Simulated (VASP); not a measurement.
# Mg3Ir in VASP: further runs

Mg3Ir is run at these levels: r2SCAN; tasks: single point.

All numbers are computed with VASP 6.6.1; they aren't measurements. Logs are shortened: lines on timing, memory, paths and dates and some standing lists are left out, and cuts for length are marked.

### 1 The cell of the first run

The typed cell holds 8 atoms: a = 4.575 Å, b = 4.575 Å, c = 8.342 Å, α = 90.00°, β = 90.00°, γ = 120.00°.

### 2 Single point, r2SCAN

File POSCAR:

```
Mg3Ir
1.0
    4.5751250300      0.0000000000      0.0000000000
   -2.2875625200      3.9621767800      0.0000000000
    0.0000000000      0.0000000000      8.3417145200
Mg Ir
6 2
Direct
    0.3333000000      0.6667000000      0.5830000000
    0.6666000000      0.3333000000      0.0830000000
    0.3333000000      0.6667000000      0.9170000000
    0.6667000000      0.3334000000      0.4170000000
    0.3333000000      0.6667000000      0.2500000000
    0.6666000000      0.3333000000      0.7500000000
    0.0000000000      0.0000000000      0.2500000000
    0.0000000000      0.0000000000      0.7500000000
```

File INCAR.step1:

```
PREC = Accurate ; ENCUT = 520
ISMEAR = -1 ; SIGMA = 0.1
LREAL = F ; LASPH = T
NELM = 100 ; NBANDS = 25
GGA = PE ; ALGO = Normal
EDIFF = 1E-4 ; LWAVE = T
LCHARG = F
```

File INCAR.step2:

```
PREC = Accurate ; ENCUT = 520
EDIFF = 1E-6 ; ISMEAR = -1
SIGMA = 0.1 ; LREAL = F
LASPH = T ; NELM = 100
ALGO = Normal ; ISIF = 2
LWAVE = F ; LCHARG = F
METAGGA = R2SCAN ; LMIXTAU = T
NBANDS = 25 ; ISTART = 1
```

File KPOINTS:

```
Automatic mesh
0
Gamma
  5 5 2
```

Potentials or basis: VASP PAW PBE potentials, release 64 (Mg, Ir).

Started as:

```
> cat potpaw_PBE.64/Mg/POTCAR potpaw_PBE.64/Ir/POTCAR > POTCAR
> cp INCAR.step1 INCAR
> mpirun -np 1 vasp_std > vasp.out
> cp INCAR.step2 INCAR
> mpirun -np 1 vasp_std > vasp.out
```

OUTCAR:

```text
PREC = Accurate
   ENCUT = 520
   EDIFF = 1E-6
   ISMEAR = -1
   LREAL = F
   LASPH = T
   NELM = 100
   ISIF = 2
   METAGGA = R2SCAN
   ISTART = 1

 ion  position               nearest neighbor table
   1  0.333  0.667  0.583-   5 2.78   3 2.79   4 2.98   4 2.98   4 2.98   8 2.99   6 2.99   8 2.99
                             6 2.99   6 2.99   8 2.99
   2  0.667  0.333  0.083-   6 2.78   4 2.79   3 2.98   3 2.98   3 2.98   7 2.99   5 2.99   5 2.99
                             7 2.99   5 2.99   7 2.99
   3  0.333  0.667  0.917-   5 2.78   1 2.79   2 2.98   2 2.98   2 2.98   8 2.99   6 2.99   8 2.99
                             6 2.99   6 2.99   8 2.99
   4  0.667  0.333  0.417-   6 2.78   2 2.79   1 2.98   1 2.98   1 2.98   5 2.99   7 2.99   7 2.99
                             5 2.99   7 2.99   5 2.99
   5  0.333  0.667  0.250-   7 2.64   7 2.64   7 2.64   1 2.78   3 2.78   4 2.99   2 2.99   2 2.99
                             4 2.99   2 2.99   4 2.99
   6  0.667  0.333  0.750-   8 2.64   8 2.64   8 2.64   2 2.78   4 2.78   3 2.99   1 2.99   3 2.99
                             1 2.99   3 2.99   1 2.99
   7  0.000  0.000  0.250-   5 2.64   5 2.64   5 2.64   2 2.99   4 2.99   4 2.99   2 2.99   4 2.99
                             2 2.99
   8  0.000  0.000  0.750-   6 2.64   6 2.64   6 2.64   1 2.99   3 2.99   1 2.99   3 2.99   1 2.99
                             3 2.99

  LATTYP: Found a hexagonal cell.
 ALAT       =     4.5751250300
 C/A-ratio  =     1.8232757499

  Lattice vectors:

 A1 = (   4.5751250300,   0.0000000000,   0.0000000000)
 A2 = (  -2.2875625200,   3.9621767800,   0.0000000000)
 A3 = (   0.0000000000,   0.0000000000,   8.3417145200)

Analysis of symmetry for initial positions (statically):
=====================================================================
 Subroutine PRICEL returns:
 Original cell was already a primitive cell.

 Routine SETGRP: Setting up the symmetry group for a
 hexagonal supercell.

 Subroutine GETGRP returns: Found  1 space group operations
 (whereof  1 operations were pure point group operations)
 out of a pool of 24 trial point group operations.

The static configuration has the point symmetry C_1 .

Analysis of symmetry for dynamics (positions and initial velocities):
=====================================================================
 Subroutine PRICEL returns:
 Original cell was already a primitive cell.

 Routine SETGRP: Setting up the symmetry group for a
 hexagonal supercell.

 Subroutine GETGRP returns: Found  1 space group operations
 (whereof  1 operations were pure point group operations)
 out of a pool of 24 trial point group operations.

The dynamic configuration has the point symmetry C_1 .

 Subroutine INISYM returns: Found  1 space group operations
 (whereof  1 operations are pure point group operations),
 and found     1 'primitive' translations

----------------------------------------------------------------------------------------

                                     Primitive cell

  volume of cell :     151.2140

  direct lattice vectors                    reciprocal lattice vectors
     4.575125030  0.000000000  0.000000000     0.218573262  0.126193259  0.000000000
    -2.287562520  3.962176780  0.000000000     0.000000000  0.252386518  0.000000000
     0.000000000  0.000000000  8.341714520     0.000000000  0.000000000  0.119879432

  length of vectors
     4.575125030  4.575127006  8.341714520     0.252386627  0.252386518  0.119879432

  position of ions in fractional coordinates (direct lattice)
     0.333300000  0.666700000  0.583000000
     0.666600000  0.333300000  0.083000000
     0.333300000  0.666700000  0.917000000
     0.666700000  0.333400000  0.417000000
     0.333300000  0.666700000  0.250000000
     0.666600000  0.333300000  0.750000000
     0.000000000  0.000000000  0.250000000
     0.000000000  0.000000000  0.750000000

  ion indices of the primitive-cell ions
   primitive index   ion index
                 1           1
                 2           2
                 3           3
                 4           4
                 5           5
                 6           6
                 7           7
                 8           8

----------------------------------------------------------------------------------------

 KPOINTS: Automatic mesh

Automatic generation of k-mesh.
 Grid dimensions read from file:
 generate k-points for:    5    5    2

 Generating k-lattice:

  Cartesian coordinates                     Fractional coordinates (reciprocal lattice)
     0.043714652  0.025238652  0.000000000     0.200000000  0.000000000  0.000000000
     0.000000000  0.050477304  0.000000000     0.000000000  0.200000000  0.000000000
     0.000000000  0.000000000  0.059939716     0.000000000  0.000000000  0.500000000

  Length of vectors
     0.050477325  0.050477304  0.059939716

  Shift w.r.t. Gamma in fractional coordinates (k-lattice)
     0.000000000  0.000000000  0.000000000

 Subroutine IBZKPT returns following result:
 ===========================================

 Found     26 irreducible k-points:

 Following reciprocal coordinates:
            Coordinates               Weight
  0.000000  0.000000  0.000000      1.000000
  0.200000 -0.000000  0.000000      2.000000
  0.000000  0.200000  0.000000      2.000000
 -0.200000  0.200000  0.000000      2.000000
  0.400000 -0.000000  0.000000      2.000000
  0.000000  0.400000  0.000000      2.000000
[... 16 lines left out ...]
 -0.400000  0.200000  0.500000      2.000000
  0.400000  0.200000  0.500000      2.000000
 [... further k-points ...]
   k-points           NKPTS =     26   k-points in BZ     NKDIM =     26   number of bands    NBANDS=     25
   number of dos      NEDOS =    301   number of ions     NIONS =      8
   total plane-waves  NPLWV =  82944
   dimension x,y,z NGX =    36 NGY =   36 NGZ =   64
   dimension x,y,z NGXF=    72 NGYF=   72 NGZF=  128
   ions per type =               6   2
   NGX,Y,Z   is equivalent  to a cutoff of  13.08, 13.08, 12.75 a.u.
   NGXF,Y,Z  is equivalent  to a cutoff of  26.16, 26.16, 25.51 a.u.
 SYSTEM =  unknown system
   PREC   = accura    normal or accurate (medium, high low for compatibility)
   ISTART =      1    job   : 0-new  1-cont  2-samecut
   ICHARG =      0    charge: 1-file 2-atom 10-const
   ISPIN  =      1    spin polarized calculation?
   LNONCOLLINEAR =      F non collinear calculations
   LSORBIT =      F    spin-orbit coupling
   LASPH  =      T    aspherical Exc in radial PAW
   ENCUT  =  520.0 eV  38.22 Ry    6.18 a.u.   8.51  8.51 15.51*2*pi/ulx,y,z
   NELM   =    100;   NELMIN=  2; NELMDL=  0     # of ELM steps
   EDIFF  = 0.1E-05   stopping-criterion for ELM
   LREAL  =      F    real-space projection
   EDIFFG = 0.1E-04   stopping-criterion for IOM
   NSW    =      0    number of steps for IOM
   IBRION =     -1    ionic relax: 0-MD 1-quasi-New 2-CG
   NFREE  =      0    steps in history (QN), initial steepest desc. (CG)
   ISIF   =      2    stress and relaxation
   ISYM   =      2    0-nonsym 1-usesym 2-fastsym
   POTIM  = 0.5000    time-step for ionic-motion
   TEBEG  =    0.0;   TEEND  =   0.0 temperature during run
   PSTRESS=    0.0 pullay stress
   NELECT =      30.0000    total number of electrons
   NUPDOWN=      -1.0000    fix difference up-down
   EMIN   =  10.00;   EMAX   =-10.00  energy-range for DOS
   EFERMI =   0.00;   METHOD = LEGACY
   ISMEAR =    -1;   SIGMA  =   0.10  broadening in eV -4-tet -1-fermi 0-gaus
   EFERMI_NEDOS =   21; number of points for ismear=-14 and -15
   IALGO  =     38    algorithm
   IMIX   =      4    mixing-type and parameters
     AMIX     =   0.40;   BMIX     =  1.00
     AMIX_MAG =   1.60;   BMIX_MAG =  1.00
  volume/ion in A,a.u.               =      18.90       127.56
  Fermi-wavevector in a.u.,A,eV,Ry     =   0.954812  1.804333 12.403968  0.911666
  Thomas-Fermi vector in A             =   2.083593
   LORBIT       =      0    0 simple, 1 ext, 2 COOP (PROOUT), +10 PAW based schemes
   METAGGA = R2SCAN    functional components
   LHFCALC =     F    Hartree Fock is set to
   AEXX    =    0.0000 exact exchange contribution
   IVDW    =     0    specifies the selected vdW correction
   LEPSILON=     F    determine dielectric tensor
   LRPA    =     F    only Hartree local field effects (RPA)
 non-spin polarized calculation
  energy-cutoff  :      520.00
  volume of cell :      151.21
 maximum number of plane-waves:      4117
 NGX is ok and might be reduce to    36
   NGX = 17   NGY = 17   NGZ = 31

 number of electron      30.0000001 magnetization

 Free energy of the ion-electron system (eV)
  ---------------------------------------------------
  ext. energy  EPLUGINS =         0.00000000
  ---------------------------------------------------
  free energy    TOTEN  =      -129.05177865 eV

  energy without entropy =     -128.95725603  energy(sigma->0) =     -129.00451734

 E-fermi :   3.8309     XC(G=0): -10.5342

 val. band max:        3.6058947140   @ k =   0.2000  -0.0000   0.5000
 cond. band min:       3.9446618633   @ k =   0.2000   0.2000   0.5000
 fundamental gap:      0.3387671493
 Fermi energy:         3.8308981025

 k-point     1 :       0.0000    0.0000    0.0000
  band No.  band energies     occupation
      1      -4.2042      2.00000
      2      -2.5964      2.00000
      3      -1.0729      2.00000
      4       0.9639      2.00000
      5       0.9640      2.00000
      6       1.2056      2.00000
[... 17 lines left out ...]
     24       8.0009      0.00000
     25       9.3273      0.00000

 k-point     2 :       0.2000   -0.0000    0.0000
  band No.  band energies     occupation
      1      -3.7572      2.00000
      2      -2.1408      2.00000
      3      -0.8499      2.00000
      4       0.5812      2.00000
      5       1.0010      2.00000
      6       1.2132      2.00000
[... 17 lines left out ...]
     24       9.2833      0.00000
     25       9.3010      0.00000
[... 586 lines left out ...]
     24       8.8031      0.00000
     25       9.5583      0.00000

 k-point    24 :       0.4000    0.2000    0.5000
  band No.  band energies     occupation
      1      -0.9277      2.00000
      2      -0.9275      2.00000
      3      -0.7922      2.00000
      4      -0.7921      2.00000
      5       0.7565      2.00000
      6       0.7566      2.00000
[... 17 lines left out ...]
     24       8.8595      0.00000
     25      11.2981      0.00000

 [... further k-points ...]

------------------------ aborting loop because EDIFF is reached ----------------------------------------

  FORCE on cell =-STRESS in cart. coord.  units (eV):
  Direction    XX          YY          ZZ          XY          YZ          ZX
  --------------------------------------------------------------------------------------
  -------------------------------------------------------------------------------------
  Total       -5.8600475     -5.8591513      6.2099925      0.0013647     -0.0007915     -0.0004566
  in kB      -62.0897029    -62.0802074     65.7975193      0.0144595     -0.0083862     -0.0048374
  external PRESSURE =     -19.4574637 kB  Pullay stress =       0.0000000 kB

 VOLUME and BASIS-vectors are now :
 -----------------------------------------------------------------------------
  energy-cutoff  :      520.00
  volume of cell :      151.21
      direct lattice vectors                 reciprocal lattice vectors
     4.575125030  0.000000000  0.000000000     0.218573262  0.126193259  0.000000000
    -2.287562520  3.962176780  0.000000000     0.000000000  0.252386518  0.000000000
     0.000000000  0.000000000  8.341714520     0.000000000  0.000000000  0.119879432

 POSITION                                       TOTAL-FORCE (eV/Angst)
 -----------------------------------------------------------------------------------
     -0.00023      2.64158      4.86322         0.000331     -0.000252      0.587096
      2.28733      1.32059      0.69236        -0.000093      0.000811      0.587067
     -0.00023      2.64158      7.64935        -0.000019     -0.000859     -0.587096
      2.28756      1.32099      3.47849        -0.000707     -0.000251     -0.587066
     -0.00023      2.64158      2.08543         0.001453     -0.000833      0.000001
      2.28733      1.32059      6.25629         0.000996      0.001440     -0.000001
      0.00000      0.00000      2.08543        -0.000914      0.000520      0.000002
      0.00000      0.00000      6.25629        -0.001047     -0.000574     -0.000004
 -----------------------------------------------------------------------------------
    total drift:                                0.000075      0.000004     -0.000003

  FREE ENERGIE OF THE ION-ELECTRON SYSTEM (eV)
  ---------------------------------------------------
  free  energy   TOTEN  =      -129.0517786469 eV

  energy  without entropy=     -128.9572560333  energy(sigma->0) =     -129.00451734
```

Run time: 8 min. Hardware: 1 thread of Oxide Virtual Turin-like, shared host; peak memory 0.32 GiB.

What came out:

- Free energy: -129.0518 eV
- Pressure: -1.9 GPa
- Largest force: 0.587 eV/Å
- Band gap on the k mesh: zero (band 15 reaches 7.00 eV, above the bottom of band 16 at 3.31 eV)

Forces in eV/Å, atoms in the order of the input:
```
Mg   0.000  0.000  0.587
Mg   0.000  0.001  0.587
Mg   0.000 -0.001 -0.587
Mg  -0.001  0.000 -0.587
Mg   0.001 -0.001  0.000
Mg   0.001  0.001  0.000
Ir  -0.001  0.001  0.000
Ir  -0.001 -0.001  0.000
```

Stress tensor (GPa, compression positive):
```
-6.21  0.00  0.00
 0.00 -6.21  0.00
 0.00  0.00  6.58
```

Caveat: the k points lie up to 0.38 Å⁻¹ apart; the PAW data sets were made with another functional, which shifts forces and pressure a little; spin-orbit coupling is left out, which moves the levels of the heavy elements.

### 3 Single point, r2SCAN

POSCAR is that of step 2.

File INCAR.step1:

```
SYSTEM = Mg3Ir
ALGO = Normal ; EDIFF = 1E-4
ENCUT = 520 ; GGA = PE
ISMEAR = -1 ; LASPH = .TRUE.
LCHARG = .FALSE. ; LREAL = .FALSE.
LWAVE = .TRUE. ; NBANDS = 25
NELM = 80 ; PREC = Accurate
SIGMA = 0.1
```

File INCAR.step2:

```
SYSTEM = Mg3Ir
ALGO = Normal ; EDIFF = 1E-6
ENCUT = 520 ; ISIF = 2
ISMEAR = -1 ; ISTART = 1
LASPH = .TRUE. ; LCHARG = .FALSE.
LMIXTAU = .TRUE. ; LREAL = .FALSE.
LWAVE = .FALSE. ; METAGGA = R2SCAN
NBANDS = 25 ; NELM = 80
PREC = Accurate ; SIGMA = 0.1
```

File KPOINTS:

```
k-points
0
G
  5 5 2
  0 0 0
```

Potentials or basis: VASP PAW PBE potentials, release 64 (Mg, Ir).

Started as:

```
> cat potpaw_PBE.64/Mg/POTCAR potpaw_PBE.64/Ir/POTCAR > POTCAR
> cp INCAR.step1 INCAR
> mpirun -np 1 vasp_std > vasp.out
> cp INCAR.step2 INCAR
> mpirun -np 1 vasp_std > vasp.out
```

Run time: 10 min. Hardware: 1 thread of Oxide Virtual Turin-like, shared host; peak memory 0.32 GiB.

It converged, with:

* Free energy: -129.0518 eV
* Pressure: -1.9 GPa
* Largest force: 0.587 eV/Å
* Band gap on the k mesh: zero (band 15 reaches 7.00 eV, above the bottom of band 16 at 3.31 eV)

Forces in eV/Å, atoms in the order of the input:
```
Mg   0.000  0.000  0.587
Mg   0.000  0.001  0.587
Mg   0.000 -0.001 -0.587
Mg  -0.001  0.000 -0.587
Mg   0.001 -0.001  0.000
Mg   0.001  0.001  0.000
Ir  -0.001  0.001  0.000
Ir  -0.001 -0.001  0.000
```

Stress tensor (GPa, compression positive):
```
-6.21  0.00  0.00
 0.00 -6.21  0.00
 0.00  0.00  6.58
```

Levels at points of the mesh, in eV from the Fermi level:
```tsv
k point	band 12	band 13	band 14	band 15	band 16	band 17
(0.00, 0.00, 0.00)	-1.34	-0.59	0.97	2.03	2.38	2.38
(0.00, 0.00, 0.50)	-1.62	-0.53	-0.53	3.17	3.17	3.17
```

Caveat: the k points lie up to 0.38 Å⁻¹ apart; the PAW data sets were made with another functional, which shifts forces and pressure a little; spin-orbit coupling is left out, which moves the levels of the heavy elements.
